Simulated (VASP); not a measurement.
VASP runs on TePb (space group Fm-3m) share one base input (HSE06 screened hybrid, plane waves, VASP's PBE PAW potentials (set 64)) and change the settings named in each case.

### KPOINTS
```
Automatic mesh
0
Gamma
5 5 5
0 0 0
```

File POSCAR:
```
TePb
4.5646840
  0.0000000000   0.7071067789   0.7071067789
  0.7071067789   0.0000000000   0.7071067789
  0.7071067789   0.7071067789   0.0000000000
Te Pb
1 1
Cartesian
  0.0000000000   0.0000000000   0.0000000000
  0.7071067789   0.7071067789   0.7071067789
```

**INCAR**
```
LCHARG  =  F
HFSCREEN  =  0.2
EDIFF  =  1E-6
AEXX  =  0.25
PRECFOCK  =  Fast
ISYM  =  3
LASPH  =  T   ! aspherical one-centre terms
NELM  =  100   ! most electronic steps
SIGMA  =  0.02   ! width (eV)
LHFCALC  =  T
SYSTEM  =  TePb
LREAL  =  F   ! projection in real space or not
GGA  =  PE
LMAXMIX  =  4   ! l cut-off of mixed one-centre charges
ISMEAR  =  0
LWAVE  =  F
ALGO  =  Normal
ENCUT  =  300   ! plane-wave cut-off (eV)
PREC  =  Accurate
ISIF  =  2
```

POTCAR, in this order: Te Pb_d (PBE.64 set). Program: vasp_std.

```tsv
change	E(σ→0) (eV/atom)	pressure (GPa)
base run	-4.5017	0.86
AEXX removed, HFSCREEN removed, ISYM removed, LHFCALC removed, PRECFOCK removed	-3.7491	___
HFRCUT = -1, HFSCREEN removed	-4.9723	0.91
KPOINTS 2×2×2 Γ-centred mesh	-3.7532	7.81
KPOINTS 3×3×3 Γ-centred mesh	-4.5298	0.70
KPOINTS 4×4×4 Γ-centred mesh	-4.4969	0.85
KPOINTS 6×6×6 Γ-centred mesh	-4.5017	0.85
ENCUT = 210	-4.4783	-4.56
ENCUT = 345	-4.5008	0.91
KPOINTS 5×5×5 Γ-centred mesh shifted by (0, 0, 0.5)	-4.5017	0.82
EDIFF = 1E-04	-4.5017	0.84
```

Task: Complete the blanks.

Result: 
- AEXX removed, HFSCREEN removed, ISYM removed, LHFCALC removed, PRECFOCK removed, pressure (GPa): 1.93

Energies of different potentials or functionals have different zeros.  Unless said otherwise, spin-orbit coupling is left out, though it shifts the bands of the heavy elements here.

Left out are runs that ran out of time, are held back, or changed the cell or the kind of run, fixed moments of cells without a moment, rows past the twelfth, gaps on odd meshes, pressures of charged cells and columns that move by less than the noise.

The structure comes from a computed database's TePb entry; how it stands against other phases isn't given here. The cell was not relaxed at this level, its lattice was scaled by up to 2.5 %.
